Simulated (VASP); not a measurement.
# NaLaS2 (R-3m) in VASP: notebook

The runs below take NaLaS2 through single point, with r2SCAN.

All numbers are computed with VASP 6.6.1; they aren't measurements. Logs are shortened: lines on timing, memory, paths and dates and some standing lists are left out, and cuts for length are marked.

## 1. The cell of the first run

The structure is trigonal, space group R-3m (No. 166). The conventional cell has a = 4.225 Å, b = 4.225 Å, c = 19.847 Å, α = 90.00°, β = 90.00°, γ = 120.00°. Na (site symmetry -3m) has 6 S at 3.00 Å within 3.9 Å. La (site symmetry -3m) has 6 S at 2.90 Å within 3.8 Å. Within 3.8 Å of S (site symmetry 3m) lie 3 La at 2.90 Å and 3 Na at 3.00 Å.

## 2. Single point, r2SCAN

POSCAR reads:

```
NaLaS2
1.0
    2.1123632128      1.2195734695      6.6155059818
   -2.1123632128      1.2195734695      6.6155059818
    0.0000000000     -2.4391469391      6.6155059818
Na La S
1 1 2
Direct
    1.0000000000      0.0000000000      0.0000000000
    0.5000000000      0.5000000000      0.5000000000
    0.2455730660      0.2455730660      0.2455730660
    0.7544269340      0.7544269340      0.7544269340
```

INCAR.step1 reads:

```
SYSTEM = NaLaS2
ALGO = Normal
EDIFF = 1E-4
ENCUT = 520
GGA = PE
ISMEAR = 0
LASPH = .TRUE.
LCHARG = .FALSE.
LREAL = .FALSE.
LWAVE = .TRUE.
NBANDS = 23
NELM = 100
PREC = Accurate
SIGMA = 0.01
```

INCAR.step2 reads:

```
SYSTEM = NaLaS2
ALGO = Normal
EDIFF = 1E-6
ENCUT = 520
ISIF = 2
ISMEAR = 0
ISTART = 1
LASPH = .TRUE.
LCHARG = .FALSE.
LMIXTAU = .TRUE.
LREAL = .FALSE.
LWAVE = .FALSE.
METAGGA = R2SCAN
NBANDS = 23
NELM = 100
PREC = Accurate
SIGMA = 0.01
```

KPOINTS reads:

```
k-points
0
G
  6 6 6
  0 0 0
```

Potentials or basis: VASP PAW PBE potentials, release 64 (Na_pv, La, S).

Run with:

```console
$ cat potpaw_PBE.64/Na_pv/POTCAR potpaw_PBE.64/La/POTCAR potpaw_PBE.64/S/POTCAR > POTCAR
$ cp INCAR.step1 INCAR
$ mpirun -np 1 vasp_std > vasp.out
$ cp INCAR.step2 INCAR
$ mpirun -np 1 vasp_std > vasp.out
```

OUTCAR:

```text
SYSTEM = NaLaS2
   EDIFF = 1E-6
   ENCUT = 520
   ISIF = 2
   ISMEAR = 0
   ISTART = 1
   LASPH = .TRUE.
   LREAL = .FALSE.
   METAGGA = R2SCAN
   NELM = 100
   PREC = Accurate

 ion  position               nearest neighbor table
   1  0.000  0.000  0.000-
   2  0.500  0.500  0.500-   3 2.90   3 2.90   4 2.90   4 2.90   3 2.90   4 2.90
   3  0.246  0.246  0.246-   2 2.90   2 2.90   2 2.90
   4  0.754  0.754  0.754-   2 2.90   2 2.90   2 2.90

  LATTYP: Found a trigonal (rhomboedric) cell.
 ALAT       =     7.0508408850
 COS(alpha) =     0.8204913592

  Lattice vectors:

 A1 = (   2.1123632128,   1.2195734695,   6.6155059818)
 A2 = (  -2.1123632128,   1.2195734695,   6.6155059818)
 A3 = (   0.0000000000,  -2.4391469391,   6.6155059818)

Analysis of symmetry for initial positions (statically):
=====================================================================
 Subroutine PRICEL returns:
 Original cell was already a primitive cell.

 Routine SETGRP: Setting up the symmetry group for a
 trigonal (rhombohedral) supercell.

 Subroutine GETGRP returns: Found 12 space group operations
 (whereof 12 operations were pure point group operations)
 out of a pool of 12 trial point group operations.

The static configuration has the point symmetry D_3d.

Analysis of symmetry for dynamics (positions and initial velocities):
=====================================================================
 Subroutine PRICEL returns:
 Original cell was already a primitive cell.

 Routine SETGRP: Setting up the symmetry group for a
 trigonal (rhombohedral) supercell.

 Subroutine GETGRP returns: Found 12 space group operations
 (whereof 12 operations were pure point group operations)
 out of a pool of 12 trial point group operations.

The dynamic configuration has the point symmetry D_3d.

 Subroutine INISYM returns: Found 12 space group operations
 (whereof 12 operations are pure point group operations),
 and found     1 'primitive' translations

----------------------------------------------------------------------------------------

                                     Primitive cell

  volume of cell :     102.2565

  direct lattice vectors                    reciprocal lattice vectors
     2.112363213  1.219573470  6.615505982     0.236701717  0.136659800  0.050386673
[... 89 lines left out ...]
   NELM   =    100;   NELMIN=  2; NELMDL=  0     # of ELM steps
   EDIFF  = 0.1E-05   stopping-criterion for ELM
   LREAL  =      F    real-space projection
   EDIFFG = 0.1E-04   stopping-criterion for IOM
   NSW    =      0    number of steps for IOM
   IBRION =     -1    ionic relax: 0-MD 1-quasi-New 2-CG
   NFREE  =      0    steps in history (QN), initial steepest desc. (CG)
   ISIF   =      2    stress and relaxation
   ISYM   =      2    0-nonsym 1-usesym 2-fastsym
   POTIM  = 0.5000    time-step for ionic-motion
   TEBEG  =    0.0;   TEEND  =   0.0 temperature during run
   PSTRESS=    0.0 pullay stress
   NELECT =      30.0000    total number of electrons
   NUPDOWN=      -1.0000    fix difference up-down
   EMIN   =  10.00;   EMAX   =-10.00  energy-range for DOS
   EFERMI =   0.00;   METHOD = LEGACY
   ISMEAR =     0;   SIGMA  =   0.01  broadening in eV -4-tet -1-fermi 0-gaus
   EFERMI_NEDOS =   21; number of points for ismear=-14 and -15
   IALGO  =     38    algorithm
   IMIX   =      4    mixing-type and parameters
     AMIX     =   0.40;   BMIX     =  1.00
     AMIX_MAG =   1.60;   BMIX_MAG =  1.00
  volume/ion in A,a.u.               =      25.56       172.52
  Fermi-wavevector in a.u.,A,eV,Ry     =   1.087806  2.055656 16.100085  1.183323
  Thomas-Fermi vector in A             =   2.223974
   LORBIT       =      0    0 simple, 1 ext, 2 COOP (PROOUT), +10 PAW based schemes
   METAGGA = R2SCAN    functional components
   LHFCALC =     F    Hartree Fock is set to
   AEXX    =    0.0000 exact exchange contribution
   IVDW    =     0    specifies the selected vdW correction
   LEPSILON=     F    determine dielectric tensor
   LRPA    =     F    only Hartree local field effects (RPA)
 non-spin polarized calculation
 Gauss-broadening in eV      SIGMA  =   0.01
  energy-cutoff  :      520.00
  volume of cell :      102.26
 maximum number of plane-waves:      2770
 NGX is ok and might be reduce to    54
   NGX = 27   NGY = 27   NGZ = 27

 number of electron      30.0000002 magnetization

 Free energy of the ion-electron system (eV)
  ---------------------------------------------------
  ext. energy  EPLUGINS =         0.00000000
  ---------------------------------------------------
  free energy    TOTEN  =       -57.87188465 eV

  energy without entropy =      -57.87188465  energy(sigma->0) =      -57.87188465

 E-fermi :   2.9555     XC(G=0):  -9.3372

 val. band max:        2.8999395172   @ k =   0.1667   0.1667   0.0000
 cond. band min:       5.8346792684   @ k =   0.5000   0.5000  -0.0000
 fundamental gap:      2.9347397512
 Fermi energy:         2.9555451233

 k-point     1 :       0.0000    0.0000    0.0000
  band No.  band energies     occupation
      1     -29.0519      2.00000
      2     -20.0984      2.00000
      3     -20.0803      2.00000
      4     -20.0803      2.00000
      5     -12.7035      2.00000
      6     -12.1754      2.00000
[... 613 lines left out ...]
     22       7.5417      0.00000
     23       7.7981      0.00000

 [... further k-points ...]

------------------------ aborting loop because EDIFF is reached ----------------------------------------

  FORCE on cell =-STRESS in cart. coord.  units (eV):
  Direction    XX          YY          ZZ          XY          YZ          ZX
  --------------------------------------------------------------------------------------
  -------------------------------------------------------------------------------------
  Total       -0.1335562     -0.1335562     -0.0955070     -0.0000000      0.0000000      0.0000000
  in kB       -2.0925886     -2.0925886     -1.4964256     -0.0000000      0.0000000      0.0000000
  external PRESSURE =      -1.8938676 kB  Pullay stress =       0.0000000 kB

 VOLUME and BASIS-vectors are now :
 -----------------------------------------------------------------------------
  energy-cutoff  :      520.00
  volume of cell :      102.26
      direct lattice vectors                 reciprocal lattice vectors
     2.112363213  1.219573470  6.615505982     0.236701717  0.136659800  0.050386673
    -2.112363213  1.219573470  6.615505982    -0.236701717  0.136659800  0.050386673
     0.000000000 -2.439146939  6.615505982     0.000000000 -0.273319600  0.050386672

 POSITION                                       TOTAL-FORCE (eV/Angst)
 -----------------------------------------------------------------------------------
      0.00000      0.00000      0.00000         0.000000      0.000000     -0.000000
      0.00000     -0.00000      9.92326        -0.000000     -0.000000     -0.000000
      0.00000     -0.00000      4.87377         0.000000      0.000000     -0.003744
      0.00000     -0.00000     14.97275         0.000000     -0.000000      0.003744
 -----------------------------------------------------------------------------------
    total drift:                                0.000000     -0.000000      0.000000

  FREE ENERGIE OF THE ION-ELECTRON SYSTEM (eV)
  ---------------------------------------------------
  free  energy   TOTEN  =       -57.8718846514 eV

  energy  without entropy=      -57.8718846514  energy(sigma->0) =      -57.87188465
```

OUTCAR.step1:

```text
SYSTEM = NaLaS2
   EDIFF = 1E-4
   ENCUT = 520
   GGA = PE
   ISMEAR = 0
[... 854 lines left out ...]
      0.00000      0.00000      0.00000         0.000000     -0.000000     -0.000000
      0.00000     -0.00000      9.92326        -0.000000     -0.000000     -0.000000
      0.00000     -0.00000      4.87377         0.000000      0.000000     -0.072790
      0.00000     -0.00000     14.97275         0.000000     -0.000000      0.072790
 -----------------------------------------------------------------------------------
    total drift:                               -0.000000     -0.000000     -0.000000

  FREE ENERGIE OF THE ION-ELECTRON SYSTEM (eV)
  ---------------------------------------------------
  free  energy   TOTEN  =       -21.8890794774 eV

  energy  without entropy=      -21.8890794774  energy(sigma->0) =      -21.88907948
```

Run time: 12 min. Hardware: 1 thread of Intel Xeon Platinum 8488C (Sapphire Rapids), shared host; peak memory 0.49 GiB.

What came out:

| Item | Value |
| --- | --- |
| Free energy | -57.8719 eV |
| Pressure | -0.2 GPa |
| Largest force | 0.004 eV/Å |
| Band gap on the k mesh | 2.93 eV (least direct gap 3.34 eV) |

Forces in eV/Å, atoms in the order of the input:
```
Na   0.000  0.000  0.000
La   0.000  0.000  0.000
S    0.000  0.000 -0.004
S    0.000  0.000  0.004
```

Levels at points of the mesh, in eV from the valence-band top:
```csv
k point,band 12,band 13,band 14,band 15,band 16,band 17,band 18,band 19
"(0.00, 0.00, 0.00)",-1.48,-0.08,-0.08,-0.04,4.17,4.17,4.19,4.47
"(0.50, 0.00, 0.00)",-1.38,-1.27,-0.41,-0.28,3.54,4.28,4.31,4.39
"(0.50, 0.50, 0.00)",-1.24,-0.85,-0.46,-0.40,2.93,4.20,4.30,4.41
"(0.50, 0.50, 0.50)",-1.40,-1.26,-0.21,-0.21,4.15,4.24,4.24,4.46
```

Caveat: the PAW data sets were made with another functional, which shifts forces and pressure a little; spin-orbit coupling is left out, which moves the levels of the heavy elements.

## 3. Single point, r2SCAN

POSCAR is that of step 2.

INCAR.step1 reads:

```
SYSTEM = NaLaS2
PREC = Accurate ; ENCUT = 520
ISMEAR = 0 ; SIGMA = 0.01
LREAL = .FALSE. ; LASPH = .TRUE.
NELM = 100 ; NBANDS = 23
GGA = PE ; ALGO = Normal
EDIFF = 1E-4 ; LWAVE = .TRUE.
LCHARG = .FALSE.
```

INCAR.step2 reads:

```
SYSTEM = NaLaS2
PREC = Accurate ; ENCUT = 520
EDIFF = 1E-7 ; ISMEAR = 0
SIGMA = 0.01 ; LREAL = .FALSE.
LASPH = .TRUE. ; NELM = 100
ALGO = Normal ; ISIF = 2
LWAVE = .FALSE. ; LCHARG = .FALSE.
METAGGA = R2SCAN ; LMIXTAU = .TRUE.
NBANDS = 23 ; ISTART = 1
```

KPOINTS reads:

```
regular mesh
0
G
  6 6 6
  0 0 0
```

Potentials or basis: VASP PAW PBE potentials, release 64 (Na_pv, La, S).

Run with:

```console
$ cat potpaw_PBE.64/Na_pv/POTCAR potpaw_PBE.64/La/POTCAR potpaw_PBE.64/S/POTCAR > POTCAR
$ cp INCAR.step1 INCAR
$ mpirun -np 1 vasp_std > vasp.out
$ cp INCAR.step2 INCAR
$ mpirun -np 1 vasp_std > vasp.out
```

Run time: 15 min. Hardware: 1 thread of Intel Xeon Platinum 8488C (Sapphire Rapids), shared host; peak memory 0.48 GiB.

Results (log left out):

```yaml
Free_energy: -57.8719 eV
Pressure: -0.2 GPa
Largest_force: 0.003 eV/Å
Band_gap_on_the_k_mesh: 2.93 eV (least direct gap 3.34 eV)
```

Forces on the atoms (eV/Å):
```
Na   0.000  0.000  0.000
La   0.000  0.000  0.000
S    0.000  0.000 -0.003
S    0.000  0.000  0.003
```

Levels at points of the mesh, in eV from the valence-band top:
```tsv
k point	band 12	band 13	band 14	band 15	band 16	band 17	band 18	band 19
(0.00, 0.00, 0.00)	-1.48	-0.08	-0.08	-0.04	4.17	4.17	4.19	4.47
(0.50, 0.00, 0.00)	-1.38	-1.27	-0.41	-0.28	3.54	4.28	4.31	4.39
(0.50, 0.50, 0.00)	-1.24	-0.85	-0.46	-0.40	2.93	4.20	4.30	4.41
(0.50, 0.50, 0.50)	-1.40	-1.26	-0.21	-0.21	4.15	4.23	4.23	4.46
```

Caveat: the PAW data sets were made with another functional, which shifts forces and pressure a little; spin-orbit coupling is left out, which moves the levels of the heavy elements. A k mesh can miss the band edges.
